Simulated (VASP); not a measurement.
# TiP in VASP: settings compared, part 2 of 2

VASP 6.6.1. Earlier steps stand in the parts before.

**5. Single point, PBE+U**

The input, INCAR:

```
PREC     = Accurate       # precision mode
ENCUT    = 500            # plane-wave cutoff, eV
EDIFF    = 1E-6           # SCF threshold, eV
ISMEAR   = 1              # smearing method
SIGMA    = 0.1            # smearing width, eV
LREAL    = F              # projectors in reciprocal space
LASPH    = T              # aspherical terms in the spheres
NELM     = 200            # most SCF steps
ALGO     = Normal         # electronic algorithm
ISIF     = 2              # what is computed and relaxed
LWAVE    = F              # write WAVECAR
LCHARG   = F              # write CHGCAR
LMAXMIX  = 4              # l up to which the mixer works
LDAU     = T              # DFT+U
LDAUTYPE = 2            
LDAUL    = 2 -1           # shell
LDAUU    = 6 0            # U, eV
LDAUJ    = 0 0          
LDAUPRINT= 1            
GGA      = PE             # functional
NBANDS   = 16             # bands
GGA_COMPAT= F
```

The input, KPOINTS:

```
regular mesh
0
Gamma
  7 7 7
```

The input, POSCAR:

```
TiP
1.0
    0.0000000000      2.7753000000      2.7753000000
    2.7753000000      0.0000000000      2.7753000000
    2.7753000000      2.7753000000      0.0000000000
Ti P
1 1
Direct
    0.5000000000      0.5000000000      0.5000000000
    0.2500000000      0.2500000000      0.2500000000
```

Started as:

```console
$ cat potpaw_PBE.64/Ti_sv/POTCAR potpaw_PBE.64/P/POTCAR > POTCAR
$ mpirun -np 1 vasp_std > vasp.out
```

It took 17 s on 1 thread of Intel Xeon Platinum 8259CL at 2.50GHz (Skylake/Cascade Lake), shared host; peak memory 0.17 GiB.

The run converged. Its results:

- Free energy: -10.0223 eV
- Pressure: 5.5 GPa
- Band gap on the k mesh: zero (an odd number of electrons rules out a gap without spin polarisation)

Levels at points of the mesh, in eV from the Fermi level:
```csv
k point,band 5,band 6,band 7,band 8,band 9,band 10,band 11,band 12
"(0.00, 0.00, 0.00)",-11.45,-2.87,-2.87,-2.87,1.30,1.30,3.15,4.58
```

Eigenvalues of the final occupation matrices:
```csv
site,spin,trace,eigenvalues
site 1 d,1,0.85,0.05 0.05 0.25 0.25 0.25
site 1 d,2,0.85,0.05 0.05 0.25 0.25 0.25
```

Caveat: the cell stands under pressure; U without spin polarisation on a metal has little footing; the U is typed as a test and isn't derived for this compound.

**6. Single point, PBE+U**

The input, INCAR:

```
SYSTEM = TiP
  PREC = Accurate
  ENCUT = 500
  EDIFF = 1E-6
  ISMEAR = -1
  SIGMA = 0.05
  LREAL = .False.
  LASPH = .True.
  NELM = 200
  ALGO = Normal
  ISIF = 2
  LWAVE = .False.
  LCHARG = .False.
  LMAXMIX = 4
  LDAU = .True.
  LDAUTYPE = 2
  LDAUL = 2 -1
  LDAUU = 6 0
  LDAUJ = 0 0
  LDAUPRINT = 1
  GGA = PE
  NBANDS = 16
  GGA_COMPAT = .False.
```

The input, KPOINTS:

```
regular mesh
0
Gamma
  6 6 6
  0 0 0
```

The input, POSCAR:

```
TiP
1.0
    0.0000000000      2.7753000000      2.7753000000
    2.7753000000      0.0000000000      2.7753000000
    2.7753000000      2.7753000000      0.0000000000
Ti P
1 1
Direct
    0.5076550000      0.5137530000      0.4935570000
    0.2451220000      0.2457430000      0.2646700000
```

Potentials or basis: VASP PAW PBE potentials, release 64 (Ti_sv, P).

Started as:

```console
$ cat potpaw_PBE.64/Ti_sv/POTCAR potpaw_PBE.64/P/POTCAR > POTCAR
$ mpirun -np 1 vasp_std > vasp.out
```

Wall time 84 s (1 thread of Intel Xeon Platinum 8259CL at 2.50GHz (Skylake/Cascade Lake), shared host); peak memory 0.21 GiB.

The run converged. Its results:

```yaml
Free_energy: -9.9822 eV
Pressure: 5.7 GPa
Largest_force: 0.913 eV/Å
Band_gap_on_the_k_mesh: zero (an odd number of electrons rules out a gap without spin polarisation)
```

Forces on the atoms (eV/Å):
```
Ti   0.064  0.228 -0.882
P   -0.064 -0.228  0.882
```

Stress tensor (GPa, compression positive):
```
 5.89 -4.23  1.14
-4.23  5.86  0.41
 1.14  0.41  5.40
```

Levels at points of the mesh, in eV from the Fermi level:
```tsv
k point	band 7	band 8	band 9	band 10	band 11	band 12
(0.00, 0.00, 0.00)	-2.99	-2.81	1.18	1.19	3.00	4.28
(0.50, 0.00, 0.00)	-2.56	-2.53	0.45	1.19	1.28	2.42
(0.00, 0.50, 0.00)	-2.52	-2.50	0.36	1.19	1.27	2.40
(0.00, 0.00, 0.50)	-2.78	-2.75	0.85	1.25	1.32	2.74
(0.50, 0.50, 0.50)	-2.71	-2.67	0.72	1.22	1.31	2.60
(0.50, 0.50, 0.00)	-2.46	-2.21	-1.04	1.16	1.19	1.28
(0.00, 0.50, 0.50)	-2.35	-2.32	-1.03	1.12	1.16	1.30
(0.50, 0.00, 0.50)	-2.37	-2.30	-1.03	1.12	1.16	1.30
```

Eigenvalues of the final occupation matrices:
```
    site  spin  trace               eigenvalues
site 1 d     1   0.85  0.05 0.05 0.22 0.25 0.27
site 1 d     2   0.85  0.05 0.05 0.22 0.25 0.27
```

Caveat: the cell stands under pressure; U without spin polarisation on a metal has little footing; the U is typed as a test and isn't derived for this compound.

**7. Single point, PBE+U**

The input, INCAR:

```
PREC = Accurate ; ENCUT = 500
EDIFF = 1E-6 ; ISMEAR = -1
SIGMA = 0.05 ; LREAL = False
LASPH = True ; NELM = 200
ALGO = Normal ; ISIF = 2
LWAVE = False ; LCHARG = False
LMAXMIX = 4 ; LDAU = True
LDAUTYPE = 2 ; LDAUL = 2 -1
LDAUU = 6 0 ; LDAUJ = 0 0
LDAUPRINT = 1 ; GGA = PE
NBANDS = 16 ; GGA_COMPAT = False
```

The input, KPOINTS:

```
Automatic mesh
0
Gamma
  6 6 6
```

POSCAR is that of step 6.

Started as:

```console
$ cat potpaw_PBE.64/Ti_sv/POTCAR potpaw_PBE.64/P/POTCAR > POTCAR
$ mpirun -np 1 vasp_std > vasp.out
```

Run time: 1.9 min. Hardware: 1 thread of Intel Xeon Platinum 8259CL at 2.50GHz (Skylake/Cascade Lake), shared host; peak memory 0.21 GiB.

Results (log left out):

| Quantity | Value |
| --- | --- |
| Free energy | -9.9822 eV |
| Pressure | 5.7 GPa |
| Largest force | 0.913 eV/Å |
| Band gap on the k mesh | zero (an odd number of electrons rules out a gap without spin polarisation) |

Forces in eV/Å, atoms in the order of the input:
```
Ti   0.064  0.228 -0.882
P   -0.064 -0.228  0.882
```

Stress tensor (GPa, compression positive):
```
 5.89 -4.23  1.14
-4.23  5.86  0.41
 1.14  0.41  5.40
```

Levels at points of the mesh, in eV from the Fermi level:
```
           k point  band 5  band 6  band 7  band 8  band 9  band 10  band 11  band 12  band 13  band 14
(0.00, 0.00, 0.00)  -11.56   -3.12   -2.99   -2.81    1.18     1.19     3.00     4.28     4.54     4.63
(0.50, 0.00, 0.00)  -10.37   -4.79   -2.56   -2.53    0.45     1.19     1.28     2.42     2.75     4.72
(0.00, 0.50, 0.00)  -10.37   -4.79   -2.52   -2.50    0.36     1.19     1.27     2.40     2.69     4.74
(0.00, 0.00, 0.50)  -10.41   -4.77   -2.78   -2.75    0.85     1.25     1.32     2.74     2.97     4.61
(0.50, 0.50, 0.50)  -10.40   -4.78   -2.71   -2.67    0.72     1.22     1.31     2.60     2.92     4.64
(0.50, 0.50, 0.00)  -10.00   -4.70   -2.46   -2.21   -1.04     1.16     1.19     1.28     1.97     5.42
(0.00, 0.50, 0.50)   -9.99   -4.70   -2.35   -2.32   -1.03     1.12     1.16     1.30     1.98     5.42
(0.50, 0.00, 0.50)   -9.99   -4.70   -2.37   -2.30   -1.03     1.12     1.16     1.30     1.98     5.42
```

Eigenvalues of the final occupation matrices:
```csv
site,spin,trace,eigenvalues
site 1 d,1,0.85,0.05 0.05 0.22 0.25 0.27
site 1 d,2,0.85,0.05 0.05 0.22 0.25 0.27
```

Caveat: the cell stands under pressure; U without spin polarisation on a metal has little footing; the U is typed as a test and isn't derived for this compound.

**8. The runs side by side**

| level | potentials or basis | U | cell | k mesh | smearing | gap on the mesh (eV) | pressure (GPa) |
| --- | --- | --- | --- | --- | --- | --- | --- |
| LDA | VASP PAW LDA potentials, release 64 (Ti_sv, P) | - | as given, atomic positions A | 7 × 7 × 7 | methfessel-paxton 0.1 eV | none | -5.0 |
| PBE+U | VASP PAW PBE potentials, release 64 (Ti_sv, P) | Ti d U = 6.0 eV | as given, atomic positions A | 7 × 7 × 7 | methfessel-paxton 0.1 eV | none | 5.5 |
| PBE+U | VASP PAW PBE potentials, release 64 (Ti_sv, P) | Ti d U = 6.0 eV | as given, atomic positions B | 6 × 6 × 6 | fermi-dirac 0.05 eV | none | 5.7 |

Alike in all rows: task single point; no spin polarisation; cutoff (eV) 500.

Caveats: the cell stands under pressure (at least some runs); U without spin polarisation on a metal has little footing (at least some runs); the U is typed as a test and isn't derived for this compound (at least some runs); the cell stands under tension (at least some runs).

Absolute energies hang on the potentials; compare differences alone.
